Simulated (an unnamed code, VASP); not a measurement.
# Hf2P2SNO (Hf2NOS MXene under blue phosphorene, AB) in two plane-wave programs, part 2 of 2

Wanted: the spread between two codes on one cell, functional and k mesh. Of the first pair: The structure shown is the start of the unnamed-code relaxation below; VASP solves that cell, so the two are compared at the walk's first step.

VASP 6.6.1 and the unnamed code.

So far: The starting structure; the unnamed code: relaxation, PBE with D3(BJ).

### Step 3. VASP: single point, PBE with D3(BJ), start cell, pair 1

Level of this step: PBE with D3(BJ), zero-moment start; plane waves and PAW (S, Hf_pv, N, O, P) (VASP).

The same cell, functional, mesh and smearing now go to VASP, with its own data sets.

Lines of VASP's logs that name or quote its potential files are left out.

File INCAR:

```
SYSTEM = Hf2P2SNO
PREC = Accurate
ENCUT = 520
EDIFF = 1E-06
NELM = 200
ISMEAR = -1
SIGMA = 0.05
LREAL = .FALSE.
ALGO = Normal
GGA = PE
IVDW = 12
NBANDS = 34
ISPIN = 2
MAGMOM = -0 -0 -0 0 -0 -0 -0
LASPH = .TRUE.
LMAXMIX = 4
LORBIT = 11
LWAVE = .FALSE.
LCHARG = .FALSE.
ISIF = 2
LDIPOL = .TRUE.
IDIPOL = 3
DIPOL = 0.5 0.5 0.496
LVHAR = .TRUE.
GGA_COMPAT = .FALSE.
NELMDL = -8
KPAR = 2
```

File POSCAR:

```
Hf2P2SNO
1.0
    3.2487500000      0.0000000000      0.0000000000
   -1.6243750000      2.8135000000      0.0000000000
    0.0000000000      0.0000000000     50.8265260000
S Hf N O P
1 2 1 1 2
Direct
    0.3333333926      0.6666667851      0.4023489624
    0.6666666074      0.3333332149      0.4388394556
    0.3333333926      0.6666667851      0.4887952602
    0.0000000000      0.0000000000      0.4638173579
    0.6666666074      0.3333332149      0.5132462919
    0.0000000000      0.0000000000      0.5732543279
    0.6666666074      0.3333332149      0.5976510376
```

File KPOINTS:

```
Automatic mesh
0
Gamma
12 12 1
0 0 0
```

The projector-augmented-wave data sets are S, Hf_pv, N, O and P (PBE family, release 64).

On the command line:

```bash
$ mpirun -np 2 vasp_std
```

Numbers of over 12 decimals in the logs are rounded to 6 here.

What it wrote:

```text
[banner, memory and clock lines left out]
running    2 mpi-ranks, on    1 nodes
 distrk:  each k-point on    1 cores,    2 groups
 distr:  one band on    1 cores,    1 groups

 POSCAR found type information on POSCAR S HfN O P
 POSCAR found :  5 types and       7 ions
 LDA part: xc-table for (Slater+PW92), standard interpolation
|                                                                             |
|           W    W    AA    RRRRR   N    N  II  N    N   GGGG   !!!           |
|           W    W   A  A   R    R  NN   N  II  NN   N  G    G  !!!           |
|           W    W  A    A  R    R  N N  N  II  N N  N  G       !!!           |
|           W WW W  AAAAAA  RRRRR   N  N N  II  N  N N  G  GGG   !            |
|           WW  WW  A    A  R   R   N   NN  II  N   NN  G    G                |
|           W    W  A    A  R    R  N    N  II  N    N   GGGG   !!!           |
|                                                                             |
|     One of the lattice vectors is very long (>50 A), but AMIN is rather     |
|     large. This can spoil convergence since charge sloshing might occur     |
|     along the long lattice vector. If problems with convergence are         |
|     observed, try to decrease AMIN to a smaller value (e.g. 0.01).          |
|     Note: This warning only applies if the self-consistency cycle is        |
|     used.                                                                   |
|                                                                             |

 POSCAR, INCAR and KPOINTS ok, starting setup
 FFT: planning ... GRIDC
 FFT: planning ... GRID_SOFT
 FFT: planning ... GRID
 WAVECAR not read
 entering main loop
       N       E                     dE             d eps       ncg     rms          rms(c)
DAV:   1     0.321117842011E+03    0.32112E+03   -0.20011E+04  3184   0.103E+03
DAV:   2    -0.168016629518E+02   -0.33792E+03   -0.32492E+03  3652   0.233E+02
DAV:   3    -0.620187459001E+02   -0.45217E+02   -0.44535E+02  3236   0.824E+01
DAV:   4    -0.636966923545E+02   -0.16779E+01   -0.16650E+01  3390   0.178E+01
DAV:   5    -0.637550660576E+02   -0.58374E-01   -0.58249E-01  3568   0.303E+00
DAV:   6    -0.637571224834E+02   -0.20564E-02   -0.20557E-02  3616   0.597E-01
DAV:   7    -0.637571739557E+02   -0.51472E-04   -0.51465E-04  3680   0.881E-02
DAV:   8    -0.637571754116E+02   -0.14559E-05   -0.14560E-05  3592   0.149E-02    0.666E+01
DAV:   9    -0.579930223744E+02    0.57642E+01   -0.34187E+01  3044   0.240E+01    0.534E+01
DAV:  10    -0.617443519426E+02   -0.37513E+01   -0.26365E+01  3416   0.199E+01    0.114E+01
DAV:  11    -0.198869617109E+03   -0.13713E+03   -0.11990E+03  4278   0.513E+01    0.664E+01
DAV:  12    -0.525724039528E+02    0.14630E+03   -0.53577E+02  3876   0.469E+01    0.133E+01
DAV:  13    -0.580087919931E+02   -0.54364E+01   -0.53216E+01  3238   0.193E+01    0.818E+00
DAV:  14    -0.575517642542E+02    0.45703E+00   -0.33197E+00  3408   0.671E+00    0.545E+00
[...]
DAV:  40    -0.574092998155E+02   -0.91021E-04   -0.55795E-05  3084   0.254E-02    0.567E-02
DAV:  41    -0.574092826260E+02    0.17190E-04   -0.92857E-05  3476   0.347E-02    0.430E-02
DAV:  42    -0.574092406753E+02    0.41951E-04   -0.91508E-05  2978   0.288E-02    0.275E-02
DAV:  43    -0.574092392647E+02    0.14107E-05   -0.62432E-05  3356   0.218E-02    0.241E-02
DAV:  44    -0.574092771441E+02   -0.37879E-04   -0.35570E-05  2948   0.216E-02    0.168E-02
DAV:  45    -0.574092985251E+02   -0.21381E-04   -0.16351E-05  3416   0.149E-02    0.974E-03
DAV:  46    -0.574093205906E+02   -0.22065E-04   -0.52455E-06  2444   0.747E-03    0.145E-02
DAV:  47    -0.574093206690E+02   -0.78447E-07   -0.11684E-06  2284   0.327E-03
   1 F= -.59253569E+02 E0= -.59244416E+02  d E =-.183063E-01  mag=     0.0009
```

Parts of OUTCAR (step 3):

```text
ion  position               nearest neighbor table
   1  0.333  0.667  0.402-   2 2.64   2 2.64   2 2.64
   2  0.667  0.333  0.439-   4 2.26   4 2.26   4 2.26   1 2.64   1 2.64   1 2.64   3 3.16   3 3.16
                             3 3.16
   3  0.333  0.667  0.489-   5 2.25   5 2.25   5 2.25   4 2.26   4 2.26   4 2.26   2 3.16   2 3.16
                             2 3.16
   4  0.000  0.000  0.464-   2 2.26   3 2.26   3 2.26   2 2.26   2 2.26   3 2.26
   5  0.667  0.333  0.513-   3 2.25   3 2.25   3 2.25
   6  0.000  0.000  0.573-   7 2.25   7 2.25   7 2.25
   7  0.667  0.333  0.598-   6 2.25   6 2.25   6 2.25

  LATTYP: Found a hexagonal cell.
 ALAT       =     3.2487500000
 C/A-ratio  =    15.6449483648

 Subroutine GETGRP returns: Found  6 space group operations
 (whereof  6 operations were pure point group operations)

The static configuration has the point symmetry C_3v.

 Found     19 irreducible k-points:

   k-points           NKPTS =     19   k-points in BZ     NKDIM =     19   number of bands    NBANDS=     34

   dimension x,y,z NGX =    24 NGY =   24 NGZ =  378
   dimension x,y,z NGXF=    48 NGYF=   48 NGZF=  756

   ENCUT  =  520.0 eV  38.22 Ry    6.18 a.u.   6.04  6.04 94.50*2*pi/ulx,y,z

   NELECT =      47.0000    total number of electrons

 k-points in reciprocal lattice and weights: Automatic mesh
   0.00000000  0.00000000  0.00000000       0.007
   0.08333333  0.00000000  0.00000000       0.042
   0.16666667  0.00000000  0.00000000       0.042
   0.25000000  0.00000000  0.00000000       0.042
   0.33333333  0.00000000  0.00000000       0.042
   0.41666667  0.00000000  0.00000000       0.042
   0.50000000  0.00000000  0.00000000       0.021
   0.08333333  0.08333333  0.00000000       0.042
   0.16666667  0.08333333  0.00000000       0.083
[...]
0.33333333  0.25000000  0.00000000       0.083
   0.33333333  0.33333333  0.00000000       0.014

 dipolmoment           0.000000      0.000000      0.003834 electrons x Angstroem

 average (electrostatic) potential at core
       1 -94.0605       2 -45.7175       3 -46.4025       4 -73.0239       5 -78.4552
       6 -91.4836       7 -91.4793

 E-fermi :  -3.2164

 spin component 1
 k-point     1 :       0.0000    0.0000    0.0000
  band No.  band energies     occupation
    ...
     17      -6.1237      1.00000
     18      -5.7446      1.00000
     19      -3.7382      0.99997
     20      -3.4511      0.99094
     21      -3.4511      0.99094
     22      -3.0508      0.03518
     23      -3.0508      0.03518
     24      -2.3884      0.00000
     25      -2.2283      0.00000
     26      -2.2283      0.00000
    ...

 k-point     2 :       0.0833    0.0000    0.0000
  band No.  band energies     occupation
    ...
     19      -4.3474      1.00000
     20      -3.7273      0.99996
     21      -3.7096      0.99995
     22      -3.5931      0.99947
     23      -3.2185      0.51048
     24      -2.5860      0.00000
     25      -2.0328      0.00000
     26      -1.9857      0.00000
     27      -0.9922      0.00000
     28      -0.0119      0.00000
    ...

 k-point     3 :       0.1667    0.0000    0.0000
  band No.  band energies     occupation
    ...
     19      -5.7807      1.00000
     20      -4.5288      1.00000
     21      -4.2642      1.00000
     22      -3.5482      0.99869
     23      -3.4628      0.99282
     24      -3.1791      0.32190
     25      -1.7138      0.00000
     26      -1.5090      0.00000
     27      -0.7189      0.00000
     28      -0.3875      0.00000
    ...

 k-point     4 :       0.2500    0.0000    0.0000
  band No.  band energies     occupation
    ...
     20      -5.3019      1.00000
     21      -4.8332      1.00000
     22      -3.8284      1.00000
     23      -3.6687      0.99988
     24      -3.3899      0.96986
     25      -1.3442      0.00000
     26      -1.0702      0.00000
     27      -0.8652      0.00000
     28      -0.6779      0.00000
     29       0.3720      0.00000
    ...

 k-point     5 :       0.3333    0.0000    0.0000
  band No.  band energies     occupation
    ...
     20      -5.5831      1.00000
     21      -5.2859      1.00000
     22      -4.2450      1.00000
     23      -3.8329      1.00000
     24      -3.6491      0.99983
     25      -1.4170      0.00000
     26      -0.9931      0.00000
     27      -0.5521      0.00000
     28      -0.0684      0.00000
     29       0.6929      0.00000
    ...

 k-point     6 :       0.4167    0.0000    0.0000
  band No.  band energies     occupation
    ...
     20      -5.5706      1.00000
     21      -5.5634      1.00000
     22      -4.4843      1.00000
     23      -4.3073      1.00000
     24      -3.9386      1.00000
     25      -1.3935      0.00000
     26      -1.0451      0.00000
     27       0.0811      0.00000
     28       0.2863      0.00000
     29       0.6677      0.00000
    ...

 Edisp (eV)   -1.84425

  Total      -2.18410    -2.18410    -8.70936     0.00000     0.00000     0.00000
  in kB      -7.53234    -7.53234   -30.03607     0.00000     0.00000     0.00000
  external pressure =      -15.03 kB  Pullay stress =        0.00 kB

  energy-cutoff  :      520.00
  volume of cell :      464.57
      direct lattice vectors                 reciprocal lattice vectors
     3.248750000  0.000000000  0.000000000     0.307810696  0.177714590  0.000000000
    -1.624375000  2.813500000  0.000000000     0.000000000  0.355429181  0.000000000
     0.000000000  0.000000000 50.826526000     0.000000000  0.000000000  0.019674766

 POSITION                                       TOTAL-FORCE (eV/Angst)
 -----------------------------------------------------------------------------------
      0.00000      1.87567     20.45000         0.000000      0.000000      2.562122
      1.62437      0.93783     22.30468        -0.000000     -0.000000     -2.887465
      0.00000      1.87567     24.84377        -0.000000     -0.000000      3.639872
      0.00000      0.00000     23.57423        -0.000000     -0.000000      0.102985
      1.62437      0.93783     26.08653         0.000000      0.000000     -3.323567
      0.00000      0.00000     29.13653        -0.000000     -0.000000     -0.036194
      1.62437      0.93783     30.37653        -0.000000     -0.000000     -0.057752
 -----------------------------------------------------------------------------------
    total drift:                                0.000000      0.000315     -0.000521

  FREE ENERGIE OF THE ION-ELECTRON SYSTEM (eV)
  ---------------------------------------------------
  free  energy   TOTEN  =       -59.2535692920 eV

  energy  without entropy=      -59.2352630023  energy(sigma->0) =      -59.24441615

 vacuum level on the upper side and lower side of the slab         2.724         2.661

 total charge
# of ion       s       p       d       tot
------------------------------------------
    1        1.367   2.306   0.000   3.673
    2        0.296   6.528   1.657   8.482
    3        0.289   6.530   1.528   8.347
    4        1.241   2.495   0.000   3.736
    5        1.572   3.359   0.000   4.931
    6        1.099   1.357   0.000   2.456
    7        1.094   1.366   0.000   2.460
--------------------------------------------------
tot          6.958  23.941   3.186  34.085

 magnetization (x)
# of ion       s       p       d       tot
------------------------------------------
    1       -0.000  -0.000   0.000  -0.000
    2        0.000   0.000   0.000   0.000
    3        0.000   0.000   0.000   0.000
    4       -0.000  -0.000   0.000  -0.000
    5       -0.000  -0.000   0.000  -0.000
    6       -0.000   0.000   0.000   0.000
    7       -0.000  -0.000   0.000  -0.000
--------------------------------------------------
tot         -0.000  -0.000   0.000   0.000

[... 6 further parts left out ...]
```

This run allows spin, but its moments start at zero, where symmetry between the spins tends to hold them. Its electron count is odd, so without a moment it is a metal by construction. Harder data sets than Hf_pv exist (the GW ones), and pressures, volumes and forces can shift noticeably with them.

### Step 4. Comparison

Known differences besides the potentials themselves: the unnamed code cuts the interaction across the vacuum, VASP repeats the sheet with a dipole correction (LDIPOL); the data sets hold 79 valence electrons in the unnamed code (on its default PAW (the set named soft_2) files) and 47 in VASP; the cutoff is 420 eV in the unnamed code and 520 eV in VASP. Total energies have different zeros and are not compared.

Forces (eV/Å; atoms numbered as in POSCAR):

```tsv
atom	unnamed code x, y, z	VASP x, y, z
S1	0.000, 0.000, 2.504	0.000, 0.000, 2.562
Hf2	0.000, 0.000, -2.940	0.000, 0.000, -2.887
Hf3	0.000, 0.000, 3.632	0.000, 0.000, 3.640
N4	0.000, 0.000, 0.083	0.000, 0.000, 0.103
O5	0.000, 0.000, -3.186	0.000, 0.000, -3.324
P6	0.000, 0.000, -0.129	0.000, 0.000, -0.036
P7	0.000, 0.000, 0.037	0.000, 0.000, -0.058
```

The forces differ by 45 meV/Å r.m.s., which is 3.3 % of the r.m.s. force of 1.366 eV/Å (both taken over all components). Moments aren't recorded for both runs of this pair, so they may hold unlike magnetic states. Where the cell holds vacuum, a pressure given here is an average over it and none of the material.

### Step 5. The unnamed code: relaxation, PBE with D3(BJ)

This run makes the geometry at which the two programs are then compared.

The structure compared here is the end of the unnamed-code relaxation.

This is the run of step 2 again, met here at its other cell.

### Step 6. VASP: single point, PBE with D3(BJ), relaxed cell, pair 2

The same cell, functional, mesh and smearing now go to VASP, with its own data sets.

INCAR: that of step 3 with these lines changed.

```diff
@@ -22,3 +22,3 @@
 IDIPOL = 3
-DIPOL = 0.5 0.5 0.496
+DIPOL = 0.5 0.5 0.497
 LVHAR = .TRUE.
```

File POSCAR:

```
Hf2P2SNO
1.0
    3.2821930751      0.0000000000      0.0000000000
   -1.6410965376      2.8424625832      0.0000000000
    0.0000000000      0.0000000000     50.8265260475
S Hf N O P
1 2 1 1 2
Direct
    0.3333333333      0.6666666667      0.4087685409
    0.6666666667      0.3333333333      0.4401016164
    0.3333333333      0.6666666667      0.4918331172
    0.0000000000      0.0000000000      0.4666493010
    0.6666666667      0.3333333333      0.5105104399
    0.0000000000      0.0000000000      0.5678801309
    0.6666666667      0.3333333333      0.5922095304
```

KPOINTS is that of step 3.

On the command line:

```bash
$ mpirun -np 2 vasp_std
```

What it wrote:

```text
[banner, memory and clock lines left out]
running    2 mpi-ranks, on    1 nodes
[...]
LDA part: xc-table for (Slater+PW92), standard interpolation
 [... a notice as in an earlier step ...]

 POSCAR, INCAR and KPOINTS ok, starting setup
[...]
entering main loop
       N       E                     dE             d eps       ncg     rms          rms(c)
DAV:   1     0.330580663930E+03    0.33058E+03   -0.19935E+04  3176   0.103E+03
DAV:   2    -0.151695381982E+02   -0.34575E+03   -0.33059E+03  3646   0.232E+02
DAV:   3    -0.631540526957E+02   -0.47985E+02   -0.47353E+02  3208   0.846E+01
DAV:   4    -0.648920723192E+02   -0.17380E+01   -0.17265E+01  3376   0.183E+01
[...]
DAV:  29    -0.583148872052E+02   -0.15228E-05   -0.27386E-08  1922   0.335E-04    0.272E-04
DAV:  30    -0.583148883112E+02   -0.11060E-05   -0.26666E-08  1994   0.277E-04    0.925E-05
DAV:  31    -0.583148886641E+02   -0.35285E-06   -0.41200E-09  1650   0.152E-04
   1 F= -.60202091E+02 E0= -.60194024E+02  d E =-.161343E-01  mag=    -0.0000
```

Hardware: 2 MPI ranks of Intel Xeon Platinum 8559C (Emerald Rapids), shared host.

From OUTCAR (step 6):

```text
 Edisp (eV)   -1.88720

  Total      -0.87143    -0.87143    -0.75396     0.00000    -0.00000     0.00000
  in kB      -2.94436    -2.94436    -2.54746     0.00000    -0.00000     0.00000
  external pressure =       -2.81 kB  Pullay stress =        0.00 kB

 POSITION                                       TOTAL-FORCE (eV/Angst)
 -----------------------------------------------------------------------------------
     -0.00000      1.89498     20.77628        -0.000000     -0.000000      0.080699
      1.64110      0.94749     22.36884        -0.000000      0.000000      0.017172
     -0.00000      1.89498     24.99817         0.000000     -0.000000      0.044486
      0.00000      0.00000     23.71816         0.000000      0.000000      0.031850
      1.64110      0.94749     25.94747         0.000000      0.000000     -0.174694
      0.00000      0.00000     28.86337         0.000000      0.000000      0.087150
      1.64110      0.94749     30.09995        -0.000000      0.000000     -0.086663
 -----------------------------------------------------------------------------------
    total drift:                               -0.000000      0.000000      0.000633

  FREE ENERGIE OF THE ION-ELECTRON SYSTEM (eV)
  ---------------------------------------------------
  free  energy   TOTEN  =       -60.2020908628 eV

  energy  without entropy=      -60.1859566082  energy(sigma->0) =      -60.19402374

 magnetization (x)
# of ion       s       p       d       tot
------------------------------------------
    1        0.000   0.000   0.000   0.000
    2       -0.000  -0.000  -0.000  -0.000
    3       -0.000  -0.000  -0.000  -0.000
    4        0.000   0.000   0.000   0.000
    5        0.000   0.000   0.000   0.000
    6        0.000   0.000   0.000   0.000
    7        0.000   0.000   0.000   0.000
--------------------------------------------------
tot          0.000   0.000  -0.000  -0.000

[... 1 part as in an earlier step ...]

[... 2 further parts left out ...]
[key lines of the parts left out:]
E-fermi :  -2.3716
```

### Step 7. Side by side

What differs besides the data sets and the points named for the pairs above, as far as they apply: the data sets hold 79 valence electrons in the unnamed code (on its default PAW (the set named soft_2) files) and 47 in VASP. Total energies have different zeros and are not compared.

Forces (eV/Å; atoms numbered as in POSCAR):

```tsv
atom	unnamed code x, y, z	VASP x, y, z
S1	0.000, 0.000, -0.001	0.000, 0.000, 0.081
Hf2	0.000, 0.000, 0.001	0.000, 0.000, 0.017
Hf3	0.000, 0.000, 0.003	0.000, 0.000, 0.044
N4	0.000, 0.000, 0.000	0.000, 0.000, 0.032
O5	0.000, 0.000, -0.003	0.000, 0.000, -0.175
P6	0.000, 0.000, 0.000	0.000, 0.000, 0.087
P7	0.000, 0.000, -0.001	0.000, 0.000, -0.087
```

The forces differ by 51 meV/Å r.m.s., where the r.m.s. force is 0.001 eV/Å in the unnamed code and 0.051 eV/Å in VASP: the atoms lie near their places of rest in the unnamed code, so a percentage would say little (all taken over all components). Where the cell holds vacuum, a pressure given here is an average over it and none of the material.

### Step 8. Outcome

| Quantity | Value |
| --- | --- |
| r.m.s. force difference (single point, PBE with D3(BJ), start cell, pair 1) | 3.3 % of the r.m.s. force |
| r.m.s. force difference (single point, PBE with D3(BJ), relaxed cell, pair 2) | 51 meV/Å |

The r.m.s. force difference is 51 meV/Å (single point, PBE with D3(BJ), relaxed cell, pair 2), beyond the 12 meV/Å picked in this series as the mark of a large difference. The data sets hold unlike numbers of valence electrons (79 in the unnamed code and 47 in VASP), so part of the differences may come from the potentials. What causes the difference of the single point, PBE with D3(BJ), start cell, pair 1 pair stays open here. What causes the difference of the single point, PBE with D3(BJ), relaxed cell, pair 2 pair stays open here. Such differences can come from data sets, numerical settings and the points named under the comparisons, not from the functional's error against experiment.

[Lines on the potential files, build, host, timing and source positions are cut from VASP's logs without a mark.]

[Logs are printed without paths, hosts, clocks, repeated set-up lines and the standing remarks that a program may print on its own settings, such as how far it seeks lower states.]

[Hosts, paths, dates, database ids (printed as entryN), source tags and the programs' standing remarks are cut or masked in the printed files.]

[VASP runs that did not converge can be left out without a line of their own.]
